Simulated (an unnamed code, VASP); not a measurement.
# SnTeS in two plane-wave programs

Wanted: the spread between two codes on one cell, functional and k mesh. The cell is taken from a series of runs on this material, whose earlier steps may have relaxed, scaled, displaced or heated it; both programs get it as it stands.

Program: the unnamed code. Level of theory: plane waves, with VASP 6.6.1 beside it; PBE. Results are calculated unless marked as measured.

## Step 1: The structure

The cell holds 3 atoms: 1 Sn, 1 S and 1 Te. Its edges and angles: a = 3.895 Å, b = 3.924 Å, c = 30.000 Å, α = 90.0°, β = 90.0°, γ = 119.8°. Vacuum lies along c.

## Step 2: unnamed code: zone-centre phonons, PBE, pair 1

The unnamed code runs on its PAW soft_1 files.

Second derivatives magnify differences that forces hide, and they need a tight electronic threshold.

Contents of input.yaml:

```yaml
crystal:
  lattice:
    - [3.8950912418, 0.0, 0.0]
    - [-1.9475456209, 3.4069804451, 0.0]
    - [0.0, 0.0, 30.0]
  atoms:
    - { symbol: Sn, position: [-0.0007768441, -0.0015536882, 0.3373931302] }
    - { symbol: S, position: [0.3330203632, 0.6660407265, 0.3846115109] }
    - { symbol: Te, position: [0.6677564809, 0.3355129617, 0.2746620255] }
  periodic: [true, true, false]
kpoints:
  mp_grid: { grid: [12, 12, 1] }
hamiltonian:
  xc: pbe
  pseudopotentials: { kind: paw, paw: { folder: soft_1 } }
scf:
  occupations: { method: methfessel_paxton, width: 0.2 }
output:
  eigenvalues: true
phonons:
  method: dfpt
```

Command:

```console
$ dft run input.yaml --threads 8 --pin off --max-ram 16384MiB --backend cpu --events-out ev --progress --plain --runs-dir out
```

Numbers of over 12 decimals in the logs are rounded to 6 here.

Log:

```text
zone centre: on kpoints.mp_grid the ground state, and the responses unless they are solved on pairs of k-points, stand on 43 of the mesh's 144 k-points, reduced under 2 symmetry operations, with k and −k counted as one. Each operation leaves every solved displacement unchanged or reverses it
Engine: dft, aarch64-unknown-linux-gnu
Pseudopotentials: kind: paw
Pseudopotential: Sn, paw, valence charge 14, recommended cutoff 420 eV (normal), soft_1/Sn.paw
Pseudopotential: S, paw, valence charge 6, recommended cutoff 420 eV (normal), soft_1/S.paw
Pseudopotential: Te, paw, valence charge 16, recommended cutoff 420 eV (normal), soft_1/Te.paw
Functional definition: PBE
  parameter kappa = 0.804
  parameter beta = 0.066725
  exchange = pbe_x(kappa = kappa, mu = beta*pi^2/3)
  correlation = pbe_c(beta = beta)
Crystal: 3 atoms, lattice volume = 398.115 Å³
Basis set: ecut = 420 eV, 7877 PW (Γ), exchange–correlation on 54×54×432 points (8 copies of the dense FFT grid, shifted against one another)
Bands: 22, of which v1, the nominal top of the filled ones, is band 18 counted from 1 (17 counted from 0)
Symmetry: 2 space group operations
k-points: 43 of 144 (time reversal used)
Non-local potential: Sn, projectors of the file, l = 0: 2, l = 1: 2, l = 2: 2, l = 3: 1
Non-local potential: S, projectors of the file, l = 0: 2, l = 1: 2, l = 2: 1
Non-local potential: Te, projectors of the file, l = 0: 2, l = 1: 2, l = 2: 2, l = 3: 1
PAW form: soft (Blöchl's): semilocal exchange-correlation on the pseudo side does not see the compensation charge
PAW one-centre angular grid: Sn, 590 points (default); XC on 64 Gauss nodes
PAW one-centre angular grid: S, 110 points (default); XC on 64 Gauss nodes
PAW one-centre angular grid: Te, 590 points (default); XC on 64 Gauss nodes
Initial density: superposition of atomic densities (neutral atoms: chi_scale 0, normalization atom)
Initial wavefunctions: pseudopotential atomic-orbital guess
Functional: x = pbe(κ = 0.804, μ = 0.219515), c = pbe(β = 0.066725)
SCF iter   1: F=—  HF=-13907.182094 eV  |F-HF|=—  |Δ(HF+E_count)|=         —  Δρ=1.37e-2  dr2=1.65e0  ethr=3.10e-3  ⟨swp⟩=14.2  Hψ=7752  notcnv=0
preconditioner: auto → LDOS  [metal: Δε(μ)=0.121 eV  Ē_g=8.797 eV  σ=0.200 eV  W_gap=0.48  n_scr=16 (ndim 8)  ℏωp=7.4 eV  f_vac=0.753  D(μ)=1.26/eV (n_scr^D=6)  β→1.0]
SCF iter   2: F=—  HF=-13906.953265 eV  |F-HF|=—  |Δ(HF+E_count)|=   2.29e-1  S|Δr|=    0.00e0  Δρ=8.23e-3  dr2=8.37e-1  ethr=3.10e-3  ⟨swp⟩=5.0  Hψ=2572  notcnv=0
SCF iter   3: F=—  HF=-13906.841168 eV  |F-HF|=—  |Δ(HF+E_count)|=   1.12e-1  S|Δr|=    0.00e0  Δρ=1.36e-3  dr2=2.54e-2  ethr=2.32e-3  ⟨swp⟩=2.8  Hψ=1581  notcnv=0
SCF iter   4: F=—  HF=-13906.840834 eV  |F-HF|=—  |Δ(HF+E_count)|=   3.34e-4  S|Δr|=    0.00e0  Δρ=4.99e-4  dr2=2.51e-3  ethr=7.06e-5  ⟨swp⟩=2.9  Hψ=1796  notcnv=0
SCF iter   5: F=—  HF=-13906.840435 eV  |F-HF|=—  |Δ(HF+E_count)|=   3.99e-4  S|Δr|=    0.00e0  Δρ=1.17e-4  dr2=6.04e-5  ethr=6.97e-6  ⟨swp⟩=2.8  Hψ=1756  notcnv=0
SCF iter   6: F=—  HF=-13906.840467 eV  |F-HF|=—  |Δ(HF+E_count)|=   3.12e-5  S|Δr|=    0.00e0  Δρ=3.65e-5  dr2=1.41e-5  ethr=1.68e-7  ⟨swp⟩=3.6  Hψ=2188  notcnv=0
SCF iter   7: F=—  HF=-13906.840476 eV  |F-HF|=—  |Δ(HF+E_count)|=   9.66e-6  S|Δr|=    0.00e0  Δρ=8.56e-6  dr2=4.94e-7  ethr=3.93e-8  ⟨swp⟩=3.0  Hψ=1612  notcnv=0
SCF iter   8: F=—  HF=-13906.840524 eV  |F-HF|=—  |Δ(HF+E_count)|=   4.82e-5  S|Δr|=    0.00e0  Δρ=3.13e-6  dr2=4.89e-8  ethr=1.37e-9  ⟨swp⟩=3.4  Hψ=2076  notcnv=0
SCF iter   9: F=—  HF=-13906.840525 eV  |F-HF|=—  |Δ(HF+E_count)|=   1.23e-7  S|Δr|=    0.00e0  Δρ=8.14e-7  dr2=3.50e-9  ethr=1.36e-10  ⟨swp⟩=3.2  Hψ=1864  notcnv=0
SCF iter  10: F=—  HF=-13906.840525 eV  |F-HF|=—  |Δ(HF+E_count)|=   8.53e-9  S|Δr|=    0.00e0  Δρ=2.34e-7  dr2=1.37e-10  ethr=9.74e-12  ⟨swp⟩=3.6  Hψ=2192  notcnv=0
SCF iter  11: F=-13906.840525 eV  HF=-13906.840525 eV  |F-HF|=3.97e-10  |Δ(HF+E_count)|=   5.48e-9  S|Δr|=    0.00e0  Δρ=4.64e-8  dr2=6.06e-12  ethr=1.00e-12  ⟨swp⟩=13.3  Hψ=8466  notcnv=0
SCF 1 converged in 11 iterations: F = -13906.840525 eV  dr2 = 6.06e-12
  greatest PAW one-centre occupation: 0.998 electrons in one spin orbital (limit 2), on the Te atom at site 2 (counted from 0), in its partial waves of l = 2
DFPT response loops at Γ: preconditioner auto → none (partly filled bands, converged f_vac=0.758); β = 0.50; Broyden in place of MSR1
SCF converged after 11 iterations
Stability not checked: this state was not tested for a lower state beside it, because cold or Methfessel-Paxton smearing, or corrected tetrahedra, fill the levels in a way that the test cannot read (fill_not_monotonic; see scf.lower_state_search)
Free energy (F): -13906.840525 eV
Harris-Foulkes:  -13906.840525 eV  (|F-HF|=3.97e-10)
Internal energy: -13906.839708 eV  (E = F + TS)
E sigma→0 (E₀):  -13906.840320 eV
Entropy (-TS):   -0.000816 eV (-0.272 meV/atom)
Fermi energy:    -5.257968 eV
--- Per-component energies (eV) ---
  E_band       = -855.742383
  E_kinetic    = 443.407059
  E_local      = -55423.514321  (includes V_loc(G=0)·N_el)
  E_nonlocal   = 245.273445
  E_hartree    = 27436.228678
  E_xc         = -335.110914
  E_vxc        = -262.114505  (∫ρ·V_xc dr)
  E_paw        = -9650.640598  (= ΣΔE_a)
  E_vpaw       = -731.251853  (= ΣTr[D̂ρ^β])
  E_aug_tail   = 0.000387  (compensation charges beyond the density's cutoff)
  E_ewald      = 23377.516555
  E_smearing   = -0.000816  (= −TS)
  E_closure    = 0.000000  (closes the sum)
  Σ components = -13906.840525   (vs F -13906.840525, Δ=0.00e0)
--- Band table (eV; the first three rows and the last of 43) ---
  k-point 0: bands = [... 14 lower, -7.1032, -7.0828, -5.1199, -5.0309, -4.8222, -2.3735, -1.6645, -1.6002]
  k-point 1: bands = [... 14 lower, -7.1980, -7.0645, -5.7142, -5.1077, -4.4706, -2.0914 (-2.0914°), -1.6824, -1.4503]
  k-point 2: bands = [... 14 lower, -7.4378, -7.0446, -6.6453, -5.2962, -4.1482, -2.2559, -1.1040, -1.0589]
  k-point 42: bands = [... 14 lower, -9.1365, -8.2299, -7.1283, -6.4273, -4.4276, -1.5242, -0.8427, -0.4387]
  ° read free of the cell's end (the report's vacuum.weakly_bound_levels)
--- Phonons (Γ-DFPT): 9 representative perturbations + reference, on 43 of 144 k-points (Σ response iterations 38) ---
  k mesh reduced under 2 symmetry operations, with k and −k counted as one. Each operation leaves every solved displacement unchanged or reverses it
  ASR residual: 4.901e-5 → 0.000e0 eV/Å²; symmetrization residual: 1.330e-5 eV/Å²
  ASR residual per site (eV/Å²): 3.47e-5 4.90e-5 3.47e-5
  Γ frequencies (cm⁻¹): 0.00 0.00 0.00 82.55 85.82 135.99 152.26 157.79 281.74
  non-analytic LO–TO correction: not included (Born effective charges unavailable; polar crystals: no LO–TO splitting at Γ)
```

Wall time 2.1 min (8 threads of Arm Neoverse N1, shared host); peak memory 1.9 GiB.

Reading the cycles: dr2 is the Hartree energy of the density residual (eV), the measure of convergence; HF is the Harris–Foulkes estimate of the energy, which meets the free energy F at convergence.

[end of part 1 of 3]

[Lines on the potential files, build, host, timing and source positions are cut from VASP's logs without a mark.]

[Logs are printed without paths, hosts, clocks, repeated set-up lines and the standing remarks that a program may print on its own settings, such as how far it seeks lower states.]

[Hosts, paths, dates, database ids (printed as entryN), source tags and the programs' standing remarks are cut or masked in the printed files.]

[VASP runs that did not converge can be left out without a line of their own.]
